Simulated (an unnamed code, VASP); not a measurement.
# Ru ((10-13) twin boundary in hcp Ru): VASP beside the unnamed code

Wanted: the spread between two codes on one cell, functional and k mesh. The cell is taken from a series of runs on this material, whose earlier steps may have relaxed, scaled, displaced or heated it; both programs get it as it stands.

Program: the unnamed code. Level of theory: plane waves, with VASP 6.6.1 beside it; PBE. Results are calculated unless marked as measured.

### 1. The starting structure

The cell holds 70 atoms: 70 Ru. Its edges and angles: a = 9.201 Å, b = 5.430 Å, c = 22.213 Å, α = 90.0°, β = 90.0°, γ = 63.7°. It derives from Ru. Two grains of Ru, one the mirror image of the other in the boundary plane, two boundaries a cell; of 6 trial joints (lateral shifts, openings, close atoms taken out) the lowest after a short relaxation with the MACE-MP-0b2 potential was kept (shift [0, 0] of the surface cell, opening 0.00 A, one of each pair under 1.88 A removed), then its atoms and the cell's length along the normal were relaxed with that potential. Lattice constants are starting values near those of PBE. The structure's axis is c.

### 2. The unnamed code: single point, PBE

The unnamed code runs on its default PAW (the set named soft_2) files.

A single point takes one fixed geometry, so differences don't come from the geometry; what else differs is listed under the comparison.

Contents of input.yaml:

```yaml
crystal:
  lattice:
    - [9.20106, 0.0, 0.0]
    - [2.40338, 4.86915, 0.0]
    - [0.0, 0.0, 22.21325]
  atoms:
    - { symbol: Ru, position: [0.2541, 0.05943, 0.99972] }
    - { symbol: Ru, position: [0.94107, 0.2942, 0.05187] }
    - { symbol: Ru, position: [0.48589, 0.13558, 0.05952] }
    - { symbol: Ru, position: [0.18745, 0.35941, 0.1015] }
    - { symbol: Ru, position: [0.72738, 0.20447, 0.11326] }
    - { symbol: Ru, position: [0.43297, 0.42527, 0.15943] }
    - { symbol: Ru, position: [0.97512, 0.26866, 0.17205] }
    - { symbol: Ru, position: [0.67696, 0.49228, 0.21488] }
    - { symbol: Ru, position: [0.21847, 0.33615, 0.22366] }
    - { symbol: Ru, position: [0.9198, 0.06015, 0.27207] }
    - { symbol: Ru, position: [0.46382, 0.40214, 0.27912] }
    - { symbol: Ru, position: [0.16294, 0.12779, 0.3243] }
    - { symbol: Ru, position: [0.70484, 0.47137, 0.33685] }
    - { symbol: Ru, position: [0.40784, 0.19412, 0.38004] }
    - { symbol: Ru, position: [0.95135, 0.03649, 0.39429] }
    - { symbol: Ru, position: [0.65843, 0.25618, 0.43895] }
    - { symbol: Ru, position: [0.19694, 0.1023, 0.44223] }
    - { symbol: Ru, position: [0.89468, 0.32899, 0.49974] }
    - { symbol: Ru, position: [0.43432, 0.17426, 0.49973] }
    - { symbol: Ru, position: [0.9411, 0.29418, 0.94759] }
    - { symbol: Ru, position: [0.4859, 0.13557, 0.93992] }
    - { symbol: Ru, position: [0.18748, 0.35939, 0.89795] }
    - { symbol: Ru, position: [0.7274, 0.20445, 0.88619] }
    - { symbol: Ru, position: [0.43299, 0.42526, 0.84002] }
    - { symbol: Ru, position: [0.97514, 0.26865, 0.8274] }
    - { symbol: Ru, position: [0.67696, 0.49228, 0.78457] }
    - { symbol: Ru, position: [0.2185, 0.33612, 0.77579] }
    - { symbol: Ru, position: [0.91982, 0.06014, 0.72739] }
    - { symbol: Ru, position: [0.46383, 0.40212, 0.72034] }
    - { symbol: Ru, position: [0.16295, 0.12779, 0.67515] }
    - { symbol: Ru, position: [0.70484, 0.47137, 0.66261] }
    - { symbol: Ru, position: [0.40785, 0.19412, 0.61942] }
    - { symbol: Ru, position: [0.95134, 0.03649, 0.60517] }
    - { symbol: Ru, position: [0.65843, 0.25618, 0.56051] }
    - { symbol: Ru, position: [0.19693, 0.1023, 0.55724] }
    - { symbol: Ru, position: [0.2541, 0.55943, 0.99972] }
    - { symbol: Ru, position: [0.94107, 0.7942, 0.05187] }
    - { symbol: Ru, position: [0.48589, 0.63558, 0.05952] }
    - { symbol: Ru, position: [0.18745, 0.85941, 0.1015] }
    - { symbol: Ru, position: [0.72738, 0.70447, 0.11326] }
    - { symbol: Ru, position: [0.43297, 0.92527, 0.15943] }
    - { symbol: Ru, position: [0.97512, 0.76866, 0.17205] }
    - { symbol: Ru, position: [0.67696, 0.99228, 0.21488] }
    - { symbol: Ru, position: [0.21847, 0.83615, 0.22366] }
    - { symbol: Ru, position: [0.9198, 0.56015, 0.27207] }
    - { symbol: Ru, position: [0.46382, 0.90214, 0.27912] }
    - { symbol: Ru, position: [0.16294, 0.62779, 0.3243] }
    - { symbol: Ru, position: [0.70484, 0.97137, 0.33685] }
    - { symbol: Ru, position: [0.40784, 0.69412, 0.38004] }
    - { symbol: Ru, position: [0.95135, 0.53649, 0.39429] }
    - { symbol: Ru, position: [0.65843, 0.75618, 0.43895] }
    - { symbol: Ru, position: [0.19694, 0.6023, 0.44223] }
    - { symbol: Ru, position: [0.89468, 0.82899, 0.49974] }
    - { symbol: Ru, position: [0.43432, 0.67426, 0.49973] }
    - { symbol: Ru, position: [0.9411, 0.79418, 0.94759] }
    - { symbol: Ru, position: [0.4859, 0.63557, 0.93992] }
    - { symbol: Ru, position: [0.18748, 0.85939, 0.89795] }
    - { symbol: Ru, position: [0.7274, 0.70445, 0.88619] }
    - { symbol: Ru, position: [0.43299, 0.92526, 0.84002] }
    - { symbol: Ru, position: [0.97514, 0.76865, 0.8274] }
    - { symbol: Ru, position: [0.67696, 0.99228, 0.78457] }
    - { symbol: Ru, position: [0.2185, 0.83612, 0.77579] }
    - { symbol: Ru, position: [0.91982, 0.56014, 0.72739] }
    - { symbol: Ru, position: [0.46383, 0.90212, 0.72034] }
    - { symbol: Ru, position: [0.16295, 0.62779, 0.67515] }
    - { symbol: Ru, position: [0.70484, 0.97137, 0.66261] }
    - { symbol: Ru, position: [0.40785, 0.69412, 0.61942] }
    - { symbol: Ru, position: [0.95134, 0.53649, 0.60517] }
    - { symbol: Ru, position: [0.65843, 0.75618, 0.56051] }
    - { symbol: Ru, position: [0.19693, 0.6023, 0.55724] }
kpoints:
  mp_grid: { grid: [2, 3, 1] }
hamiltonian:
  xc: pbe
scf:
  occupations: { method: fermi_dirac, width: 0.1 }
output:
  forces: true
  stress: true
  populations: true
  dos:
    method: { smearing: { sigma: 0.08 } }
    de: 0.1
    projected:
      site_lists:
        Ru: [Ru]
        lower_grain: [0, 1, 2, 3, 4, 5, 6, 7, 8, 9, 10, 11, 12, 13, 14, 15, 16, 17, 18, 35, 36, 37, 38, 39, 40, 41, 42, 43, 44, 45, 46, 47, 48, 49, 50, 51, 52, 53]
        upper_grain: [19, 20, 21, 22, 23, 24, 25, 26, 27, 28, 29, 30, 31, 32, 33, 34, 54, 55, 56, 57, 58, 59, 60, 61, 62, 63, 64, 65, 66, 67, 68, 69]
  eigenvalues: true
  write_density: true
  write_potential: true
  volumetric_format: npy
```

The run is started by

```console
$ dft run input.yaml --threads 6 --pin off --max-ram 102400MiB --backend cuda --events-out ev --progress --plain --runs-dir out
```

Numbers of over 12 decimals in the logs are rounded to 6 here.

The log of the run:

```text
Engine: dft, x86_64-unknown-linux-gnu
Pseudopotentials: kind: paw
Pseudopotential: Ru, paw, valence charge 16, recommended cutoff 420 eV (normal), Ru.paw
Functional definition: PBE
  parameter kappa = 0.804
  parameter beta = 0.066725
  exchange = pbe_x(kappa = kappa, mu = beta*pi^2/3)
  correlation = pbe_c(beta = beta)
device memory: the entry about to start is reckoned to put 21.5 GiB on a device that reports 65.2 GiB free
GPU FFT provider: cuFFT
GPU libraries: cuBLAS 13.8.2, cuFFT 12.4.0, cuSOLVER 12.3.4
Crystal: 70 atoms, lattice volume = 995.183 Å³
Basis set: ecut = 420 eV, 19417 PW (Γ), exchange–correlation on 128×80×300 points (8 copies of the dense FFT grid, shifted against one another)
Bands: 672, of which v1, the nominal top of the filled ones, is band 560 counted from 1 (559 counted from 0)
Symmetry: 2 space group operations
Space group: Cm (ITA 8), of the structure as read, at distance tolerance 1.0e-4 Å
k-points: 4 of 6 (time reversal used)
Non-local potential: Ru, projectors of the file, l = 0: 3, l = 1: 2, l = 2: 2, l = 3: 1
PAW form: soft (Blöchl's): semilocal exchange-correlation on the pseudo side does not see the compensation charge
PAW one-centre angular grid: Ru, 590 points (default); XC on 64 Gauss nodes
Initial density: superposition of atomic densities (neutral atoms: chi_scale 0, normalization atom), corrected by the library's trained network
Initial wavefunctions: pseudopotential atomic-orbital guess
GPU buffer pool allocated for 384000 grid points (all kernels)
GPU transforms: local potential and band sums: pruned to the plane-wave sphere, on 64×40×150
Functional: x = pbe(κ = 0.804, μ = 0.219515), c = pbe(β = 0.066725)
SCF iter   1: F=—  HF=-411501.140287 eV  |F-HF|=—  |Δ(HF+E_count)|=         —  Δρ=9.63e-3  dr2=7.58e0  ethr=1.77e-3  ⟨swp⟩=5.0  Hψ=8504  notcnv=0  defer=12
preconditioner: auto → Kerker (q_TF=auto, 2.783 Å⁻¹)  [metal: Δε(μ)=0.026 eV  Ē_g=4.618 eV  σ=0.100 eV  W_gap=0.06  n_scr=370 (ndim 8)  ℏωp=27.9 eV  f_vac=0.005  D(μ)=64.63/eV (n_scr^D=644)]
SCF iter   2: F=—  HF=-411501.155245 eV  |F-HF|=—  |Δ(HF+E_count)|=   1.50e-2  Δρ=5.16e-3  dr2=2.64e0  ethr=6.77e-4  ⟨swp⟩=1.0  Hψ=3092  notcnv=0  defer=22
SCF iter   3: F=—  HF=-411501.162905 eV  |F-HF|=—  |Δ(HF+E_count)|=   7.66e-3  Δρ=6.50e-4  dr2=1.00e-1  ethr=2.36e-4  ⟨swp⟩=1.0  Hψ=2655  notcnv=0  defer=22
SCF iter   4: F=—  HF=-411501.163346 eV  |F-HF|=—  |Δ(HF+E_count)|=   4.41e-4  Δρ=2.30e-4  dr2=1.02e-2  ethr=8.95e-6  ⟨swp⟩=2.0  Hψ=3167  notcnv=0  defer=22
SCF iter   5: F=—  HF=-411501.163415 eV  |F-HF|=—  |Δ(HF+E_count)|=   6.89e-5  Δρ=9.55e-5  dr2=6.71e-4  ethr=9.08e-7  ⟨swp⟩=2.0  Hψ=3017  notcnv=0  defer=22
SCF iter   6: F=—  HF=-411501.157234 eV  |F-HF|=—  |Δ(HF+E_count)|=   6.18e-3  Δρ=3.02e-5  dr2=3.81e-5  ethr=5.99e-8  ⟨swp⟩=2.0  Hψ=4687  notcnv=0  defer=22
SCF iter   7: F=—  HF=-411501.160280 eV  |F-HF|=—  |Δ(HF+E_count)|=   3.05e-3  Δρ=1.45e-5  dr2=8.59e-6  ethr=3.40e-9  ⟨swp⟩=2.0  Hψ=3309  notcnv=0  defer=22
SCF iter   8: F=—  HF=-411501.160279 eV  |F-HF|=—  |Δ(HF+E_count)|=   7.37e-7  Δρ=5.25e-6  dr2=7.39e-7  ethr=7.67e-10  ⟨swp⟩=2.0  Hψ=3663  notcnv=0  defer=22
SCF iter   9: F=—  HF=-411501.160279 eV  |F-HF|=—  |Δ(HF+E_count)|=   1.32e-8  Δρ=1.46e-6  dr2=1.08e-7  ethr=8.93e-12  ⟨swp⟩=16.8  Hψ=30477  notcnv=0
SCF iter  10: F=-411501.160279 eV  HF=-411501.160279 eV  |F-HF|=5.12e-9  |Δ(HF+E_count)|=   1.34e-9  Δρ=4.61e-7  dr2=6.91e-9  ethr=8.93e-12  ⟨swp⟩=10.0  Hψ=19255  notcnv=0
SCF 1 converged in 10 iterations: F = -411501.160279 eV  dr2 = 6.91e-9
  greatest PAW one-centre occupation: 0.998 electrons in one spin orbital (limit 2), on the Ru atom at site 54 (counted from 0), in its partial waves of l = 0
SCF converged after 10 iterations
Free energy (F): -411501.160279 eV
Harris-Foulkes:  -411501.160279 eV  (|F-HF|=5.12e-9)
Internal energy: -411499.010162 eV  (E = F + TS)
E sigma→0 (E₀):  -411500.085221 eV
Entropy (-TS):   -2.150117 eV (-30.716 meV/atom)
Fermi energy:    22.267668 eV
--- Per-component energies (eV) ---
  E_band       = -5054.603774
  E_kinetic    = 35947.560324
  E_local      = -97647.604895  (includes V_loc(G=0)·N_el)
  E_nonlocal   = 24015.218202
  E_hartree    = 32432.107213
  E_xc         = -13319.096213
  E_vxc        = -16719.589039  (∫ρ·V_xc dr)
  E_paw        = -242249.447865  (= ΣΔE_a)
  E_vpaw       = -15514.387444  (= ΣTr[D̂ρ^β])
  E_aug_tail   = -0.013055  (compensation charges beyond the density's cutoff)
  E_ewald      = -150677.733873
  E_smearing   = -2.150117  (= −TS)
  E_closure    = 0.000000  (closes the sum)
  Σ components = -411501.160279   (vs F -411501.160279, Δ=0.00e0)
--- Forces (eV/Å), atoms counted from 1 ---
  atom   1  Ru     0.01546360    -0.00798189     0.00073279
  atom   2  Ru     0.00217216    -0.00109403     0.01293214
  atom   3  Ru     0.01311595    -0.00635978    -0.01212908
[...]
k-point 3: bands = [... 556 lower, 22.0189, 22.0833, 22.1017, 22.1487, 22.1761, 22.1915, 22.2078, 22.2623, ... 108 higher]
--- Löwdin populations: 70 sites ---
  site symbol       q [e]
     0     Ru     15.9396
     1     Ru     15.9021
     2     Ru     15.9134
     3     Ru     15.8945
     4     Ru     15.9338
     5     Ru     15.9109
     6     Ru     15.9207
     7     Ru     15.9050
     8     Ru     15.9058
     9     Ru     15.9072
    10     Ru     15.9148
    11     Ru     15.9079
    12     Ru     15.9122
    13     Ru     15.9012
    14     Ru     15.9191
    15     Ru     15.9019
    16     Ru     15.9015
    17     Ru     15.9184
    18     Ru     15.9251
    19     Ru     15.9022
    20     Ru     15.9134
    21     Ru     15.8945
    22     Ru     15.9338
    23     Ru     15.9109
[...]
62     Ru     15.9072
    63     Ru     15.9148
    64     Ru     15.9079
    65     Ru     15.9122
    66     Ru     15.9013
    67     Ru     15.9190
    68     Ru     15.9019
    69     Ru     15.9015
  spilling = 0.005558 (of n_electrons = 1120.000000)
```

It took 10 s on 1 × NVIDIA H100 80GB HBM3 with 6 threads of AMD EPYC 7R13 (Zen 3), shared host; peak memory 2.1 GiB.

### 3. VASP: single point, PBE

The same cell, functional, mesh and smearing now go to VASP, with its own data sets.

Lines of VASP's logs that name or quote its potential files are left out.

Contents of INCAR:

```
SYSTEM = Ru
PREC = Accurate
ENCUT = 500
EDIFF = 1E-06
NELM = 120
ISMEAR = -1
SIGMA = 0.1
LREAL = Auto
ALGO = Normal
GGA = PE
NBANDS = 568
LASPH = .TRUE.
LORBIT = 11
LWAVE = .FALSE.
LCHARG = .FALSE.
ISIF = 2
GGA_COMPAT = .FALSE.
KPAR = 4
```

Contents of POSCAR:

```
Ru
1.0
    9.2010600000      0.0000000000      0.0000000000
    2.4033800000      4.8691500000      0.0000000000
    0.0000000000      0.0000000000     22.2132500000
Ru
70
Direct
    0.2541000000      0.0594300000      0.9997200000
    0.9410700000      0.2942000000      0.0518700000
    0.4858900000      0.1355800000      0.0595200000
    0.1874500000      0.3594100000      0.1015000000
    0.7273800000      0.2044700000      0.1132600000
    0.4329700000      0.4252700000      0.1594300000
    0.9751200000      0.2686600000      0.1720500000
    0.6769600000      0.4922800000      0.2148800000
    0.2184700000      0.3361500000      0.2236600000
    0.9198000000      0.0601500000      0.2720700000
    0.4638200000      0.4021400000      0.2791200000
    0.1629400000      0.1277900000      0.3243000000
    0.7048400000      0.4713700000      0.3368500000
    0.4078400000      0.1941200000      0.3800400000
    0.9513500000      0.0364900000      0.3942900000
    0.6584300000      0.2561800000      0.4389500000
    0.1969400000      0.1023000000      0.4422300000
    0.8946800000      0.3289900000      0.4997400000
    0.4343200000      0.1742600000      0.4997300000
    0.9411000000      0.2941800000      0.9475900000
    0.4859000000      0.1355700000      0.9399200000
    0.1874800000      0.3593900000      0.8979500000
    0.7274000000      0.2044500000      0.8861900000
    0.4329900000      0.4252600000      0.8400200000
    0.9751400000      0.2686500000      0.8274000000
    0.6769600000      0.4922800000      0.7845700000
    0.2185000000      0.3361200000      0.7757900000
    0.9198200000      0.0601400000      0.7273900000
    0.4638300000      0.4021200000      0.7203400000
    0.1629500000      0.1277900000      0.6751500000
    0.7048400000      0.4713700000      0.6626100000
    0.4078500000      0.1941200000      0.6194200000
    0.9513400000      0.0364900000      0.6051700000
    0.6584300000      0.2561800000      0.5605100000
    0.1969300000      0.1023000000      0.5572400000
    0.2541000000      0.5594300000      0.9997200000
    0.9410700000      0.7942000000      0.0518700000
    0.4858900000      0.6355800000      0.0595200000
    0.1874500000      0.8594100000      0.1015000000
    0.7273800000      0.7044700000      0.1132600000
    0.4329700000      0.9252700000      0.1594300000
    0.9751200000      0.7686600000      0.1720500000
    0.6769600000      0.9922800000      0.2148800000
    0.2184700000      0.8361500000      0.2236600000
    0.9198000000      0.5601500000      0.2720700000
    0.4638200000      0.9021400000      0.2791200000
    0.1629400000      0.6277900000      0.3243000000
    0.7048400000      0.9713700000      0.3368500000
    0.4078400000      0.6941200000      0.3800400000
    0.9513500000      0.5364900000      0.3942900000
    0.6584300000      0.7561800000      0.4389500000
    0.1969400000      0.6023000000      0.4422300000
    0.8946800000      0.8289900000      0.4997400000
    0.4343200000      0.6742600000      0.4997300000
    0.9411000000      0.7941800000      0.9475900000
    0.4859000000      0.6355700000      0.9399200000
    0.1874800000      0.8593900000      0.8979500000
    0.7274000000      0.7044500000      0.8861900000
    0.4329900000      0.9252600000      0.8400200000
    0.9751400000      0.7686500000      0.8274000000
    0.6769600000      0.9922800000      0.7845700000
    0.2185000000      0.8361200000      0.7757900000
    0.9198200000      0.5601400000      0.7273900000
    0.4638300000      0.9021200000      0.7203400000
    0.1629500000      0.6277900000      0.6751500000
    0.7048400000      0.9713700000      0.6626100000
    0.4078500000      0.6941200000      0.6194200000
    0.9513400000      0.5364900000      0.6051700000
    0.6584300000      0.7561800000      0.5605100000
    0.1969300000      0.6023000000      0.5572400000
```

Contents of KPOINTS:

```
Automatic mesh
0
Gamma
2 3 1
0 0 0
```

The projector-augmented-wave data sets are Ru_pv (PBE family, release 64).

The run is started by

```console
$ mpirun -np 8 vasp_std
```

The log of the run:

```text
[banner, memory and clock lines left out]
running    8 mpi-ranks, on    1 nodes
[...]
|                                                                             |
|           W    W    AA    RRRRR   N    N  II  N    N   GGGG   !!!           |
|           W    W   A  A   R    R  NN   N  II  NN   N  G    G  !!!           |
|           W    W  A    A  R    R  N N  N  II  N N  N  G       !!!           |
|           W WW W  AAAAAA  RRRRR   N  N N  II  N  N N  G  GGG   !            |
|           WW  WW  A    A  R   R   N   NN  II  N   NN  G    G                |
|           W    W  A    A  R    R  N    N  II  N    N   GGGG   !!!           |
|                                                                             |
|     For optimal performance we recommend to set                             |
|       NCORE = 2 up to number-of-cores-per-socket                            |
|     NCORE specifies how many cores store one orbital (NPAR=cpu/NCORE).      |
|     This setting can greatly improve the performance of VASP for DFT.       |
[...]
|                                                                             |
|        The reciprocal lattice is simple monoclinic,                         |
|        whereas your k-lattice is base centered orthorhombic.                |
|                                                                             |
|     Results are often still useful ...                                      |
|                                                                             |

 POSCAR, INCAR and KPOINTS ok, starting setup
[...]
entering main loop
       N       E                     dE             d eps       ncg     rms          rms(c)
DAV:   1     0.133900506299E+05    0.13390E+05   -0.57129E+05  4656   0.187E+03
DAV:   2     0.280531900522E+02   -0.13362E+05   -0.13054E+05  4592   0.608E+02
DAV:   3    -0.639791974124E+03   -0.66785E+03   -0.61928E+03  5872   0.125E+02
DAV:   4    -0.684169928094E+03   -0.44378E+02   -0.42763E+02  5752   0.235E+01
[...]
DAV:  28    -0.639426891816E+03    0.16542E-04   -0.49371E-05  5912   0.194E-02    0.414E-02
DAV:  29    -0.639426887901E+03    0.39157E-05   -0.12355E-05  5648   0.109E-02    0.276E-02
DAV:  30    -0.639426887145E+03    0.75565E-06   -0.45482E-06  4472   0.677E-03
   1 F= -.63942689E+03 E0= -.63835018E+03  d E =-.215341E+01
```

Hardware: 8 MPI ranks of Intel Xeon Platinum 8488C (Sapphire Rapids), shared host.

OUTCAR, selected parts (step 3):

```text
 POSITION                                       TOTAL-FORCE (eV/Angst)
 -----------------------------------------------------------------------------------
      2.48082      0.28937     22.20703         0.012547     -0.007733      0.000411
      9.36592      1.43250      1.15220         0.002628     -0.000823      0.072421
      4.79655      0.66016      1.32213         0.016001     -0.007789     -0.016035
      2.58854      1.75002      2.25464        -0.022717      0.011588      0.005238
      7.18409      0.99560      2.51587         0.003294     -0.002673     -0.012251
      5.00587      2.07070      3.54146         0.017700     -0.009441     -0.007085
      9.61783      1.30815      3.82179         0.009333     -0.003714     -0.003600
      7.41189      2.39699      4.77318         0.005509     -0.001852      0.004116
      2.81805      1.63676      4.96822        -0.015157      0.008246     -0.002367
      8.60770      0.29288      6.04356        -0.007157      0.004496     -0.005246
      5.23413      1.95808      6.20016        -0.008244      0.004722      0.004960
      1.80635      0.62223      7.20376        -0.015497      0.008601      0.006275
      7.61816      2.29517      7.48253         0.013997     -0.006634      0.002916
      4.21910      0.94520      8.44192         0.022268     -0.010381     -0.000180
[...]
-----------------------------------------------------------------------------------
    total drift:                                0.015406     -0.022813      0.011916

  FREE ENERGIE OF THE ION-ELECTRON SYSTEM (eV)
  ---------------------------------------------------
  free  energy   TOTEN  =      -639.4268871449 eV

  energy  without entropy=     -637.2734807661  energy(sigma->0) =     -638.35018396
```

The run ends at a pressure of -2.04 GPa, with forces up to 0.075 eV/Å.

### 4. Differences

Known differences besides the potentials themselves: the data sets hold 1120 valence electrons in the unnamed code (on its default PAW (the set named soft_2) files) and 980 in VASP; the cutoff is 420 eV in the unnamed code and 500 eV in VASP (PREC = Accurate, projectors in real space). Total energies have different zeros and are not compared.

Both answers:

```csv
quantity,unnamed code,VASP,difference
pressure (GPa),-1.95,-2.04,+0.08
```

The largest component of a force difference here is 59 meV/Å. VASP's last cycles still show a density residual of 3e-03, so its state may not be settled.

### 5. Outcome

* difference in pressure (single point, PBE): 0.085 GPa
* r.m.s. force difference (single point, PBE): 8.4 meV/Å

In words: The r.m.s. force difference is 8.4 meV/Å (single point, PBE), within the 12 meV/Å picked in this series as the mark of a large difference. The data sets hold unlike numbers of valence electrons (1120 in the unnamed code and 980 in VASP), so part of the differences may come from the potentials. How closely two codes agree says nothing of how well the functional describes the real material.

[Lines on the potential files, build, host, timing and source positions are cut from VASP's logs without a mark.]

[Logs are printed without paths, hosts, clocks, repeated set-up lines and the standing remarks that a program may print on its own settings, such as how far it seeks lower states.]

[Hosts, paths, dates, database ids (printed as entryN), source tags and the programs' standing remarks are cut or masked in the printed files.]

[VASP runs that did not converge can be left out without a line of their own.]
